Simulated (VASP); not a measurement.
These are HSE06 screened hybrid, VASP's PBE PAW potentials (set 64) (plane waves; VASP) values and carry that method's errors.

VASP ran on this input.

### POSCAR
```
C31NSi31
1
    8.7583314357     0.0000000000     0.0000000000
    0.0000000000     8.7583314357     0.0000000000
    0.0000000000     0.0000000000     8.7583314357
Si C N
31 31 1
Direct
  0.4972940702   0.9989854299   0.9989285362
  0.7499110261   0.2510112640   0.9994870990
  0.7489035686   0.0005297336   0.2514915001
  0.9988826541   0.9992384273   0.9990210354
  0.2487015567   0.2450445668   0.9985814303
  0.5035138979   0.4989799160   0.9997196477
  0.7499639907   0.7491358983   0.0006197363
  0.2490040534   0.9989327199   0.2473715247
  0.7494260575   0.4988441799   0.2538277786
  0.5016541656   0.0004238323   0.4989099490
  0.7491272080   0.2533347632   0.4990675068
  0.7500289613   0.0008794514   0.7491914279
  0.9989224516   0.4996633005   0.0009925123
  0.2495415383   0.7494073495   0.9994859420
  0.9997241247   0.2498789101   0.2498617624
  0.2498592555   0.4988761971   0.2533412081
  0.4999535250   0.7500975642   0.2498610072
  0.9991609279   0.0008769571   0.4999597584
  0.2495274077   0.2509125169   0.4999133784
  0.5038566414   0.4988335882   0.4993487944
  0.7504136994   0.7505586634   0.5003254269
  0.2490345100   0.9991683135   0.7487964709
  0.4999550138   0.2498653209   0.7496259263
  0.7506150120   0.5004773189   0.7501414016
  0.9995165387   0.7496901606   0.2507108719
  0.0002696996   0.5004222564   0.5005080779
  0.2507048985   0.7490703190   0.4998706044
  0.9995581928   0.2492437568   0.7495434494
  0.2510526635   0.4996507061   0.7489049983
  0.5007646700   0.7496817994   0.7494886354
  0.9999672471   0.7498369070   0.7499053963
  0.6380005238   0.1109759646   0.1094310909
  0.8728024630   0.3751684713   0.1275435400
  0.8728059973   0.1277302050   0.3749692748
  0.1236539580   0.1240074709   0.1242411086
  0.3582126546   0.3896420668   0.1080363222
  0.6252451130   0.6227413666   0.1278455964
  0.8751800863   0.8742975951   0.1246850839
  0.3594948292   0.1107769550   0.3881819562
  0.8758005067   0.6260953343   0.3760689009
  0.6251056814   0.1277044768   0.6227534492
  0.8759737046   0.3764686944   0.6258801878
  0.8756662770   0.1254233594   0.8737883506
  0.1241832624   0.6254507621   0.1244902076
  0.3743058570   0.8741236515   0.1242731689
  0.1246473726   0.3752786609   0.3756435522
  0.3779163286   0.6227118906   0.3750991987
  0.6252568546   0.8752607607   0.3751414920
  0.1237510336   0.1253693326   0.6256326353
  0.3775781257   0.3751669180   0.6227420843
  0.6261124166   0.6261404156   0.6257027224
  0.8750892625   0.8758639963   0.6250552779
  0.3742696235   0.1239949420   0.8734461292
  0.6257480306   0.3753526672   0.8744630235
  0.8752057286   0.6252821569   0.8754921850
  0.1242835668   0.8744116632   0.3755625585
  0.1255846693   0.6252433680   0.6251276983
  0.3747499247   0.8741981191   0.6251230108
  0.1244513751   0.3762726396   0.8744090350
  0.3745533926   0.6254681257   0.8741155323
  0.6255844496   0.8744396481   0.8742662979
  0.1246783363   0.8747868923   0.8746437458
  0.6419713671   0.3919303412   0.3919467883
```

### INCAR
```
AEXX = 0.25
ALGO = Normal
EDIFF = 1E-5
ENCUT = 400
GGA = PE
HFSCREEN = 0.2
ISIF = 0
ISMEAR = 0
ISPIN = 2
ISYM = 0
LASPH = .True.
LCHARG = .False.
LHFCALC = .True.
LORBIT = 10
LREAL = Auto
LWAVE = .False.
MAGMOM = 63*0.0317
NELECT = 252.0
NELM = 50
NELMIN = 4
NUPDOWN = 2
PREC = Normal
PRECFOCK = Fast
SIGMA = 0.05
SYSTEM = C31NSi31
```

KPOINTS:
```
Regular mesh
0
gamma
1 1 1
```

POTCAR, in this order: Si C N (PBE.64 set). Program: vasp_gam. Read from the step before: WAVECAR.

The cell is charged, with a uniform compensating background. Its moment is held at 2 μB (a triplet) by NUPDOWN; no other spin state is compared here, so this may not be the ground state. The supercell is sampled at Γ alone, which is coarse: total energies, pressure and levels can be off, energies of defects by several tenths of an eV.

**Question.** Predict the energy per atom (σ→0).

**Answer.** 
| Item | Value |
|---|---|
| energy per atom (σ→0) | -8767 meV/atom |

File OSZICAR:
```
...
DAV:  10    -0.552308989177E+03   -0.48181E-03   -0.25527E-03   816   0.878E-02    0.147E-01
DAV:  11    -0.552309275336E+03   -0.28616E-03   -0.11802E-03   832   0.542E-02    0.922E-02
DAV:  12    -0.552309412985E+03   -0.13765E-03   -0.55391E-04   800   0.327E-02    0.624E-02
DAV:  13    -0.552309480041E+03   -0.67056E-04   -0.30710E-04   768   0.271E-02    0.433E-02
DAV:  14    -0.552309512426E+03   -0.32385E-04   -0.17245E-04   816   0.230E-02    0.298E-02
DAV:  15    -0.552309528630E+03   -0.16203E-04   -0.78526E-05   640   0.155E-02    0.207E-02
DAV:  16    -0.552309535704E+03   -0.70746E-05   -0.33597E-05   488   0.103E-02
   1 F= -.55230954E+03 E0= -.55230954E+03  d E =-.117956E-14  mag=     2.0000
```

The cell is a supercell with a defect, built from SiC (zinc blende): N_C-vac_Si, charge +1. The cell's shape comes from a PBE relaxation.
